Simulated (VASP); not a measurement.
Consider the following.

```
CELL_PARAMETERS angstrom
      1.73205    -3.00000     0.00000
      1.73205     3.00000     0.00000
      0.00000     0.00000     6.32849
ATOMIC_POSITIONS crystal
  Ti 0.00000 0.00000 0.00000
  Se 0.33333 0.66667 0.23707
  Se 0.66667 0.33333 0.76293
```

Method: MS2 meta-GGA, VASP's PBE PAW potentials (set 64) (plane waves; VASP). Numerical set-up: 520 eV cut-off, 10×10×5 Γ-centred mesh, first-order Methfessel-Paxton smearing of 0.10 eV, potentials Ti_sv Se.

Question: The ions and cell shape at fixed volume are relaxed. Give the cell that the relaxation ends in.

Answer: 
```
CELL_PARAMETERS angstrom
      1.75978    -3.04804     0.00000
      1.75978     3.04804     0.00000
      0.00000     0.00000     6.13060
ATOMIC_POSITIONS crystal
  Ti 0.00000 0.00000 0.00000
  Se 0.33333 0.66667 0.24997
  Se 0.66667 0.33333 0.75003
```
Space group P-3m1 (164), at a tolerance of 0.03 Å.

Question: How much energy does the relaxation gain?

Answer: The energy (σ→0) changes by -19.9 meV/atom, in 7 ionic steps.

The compound is TiSe2 in the 1T layered structure. This cell is one point of a volume scan, at 0.94 of the reference volume. Symmetry was kept, so distortions that lower it aren't found.
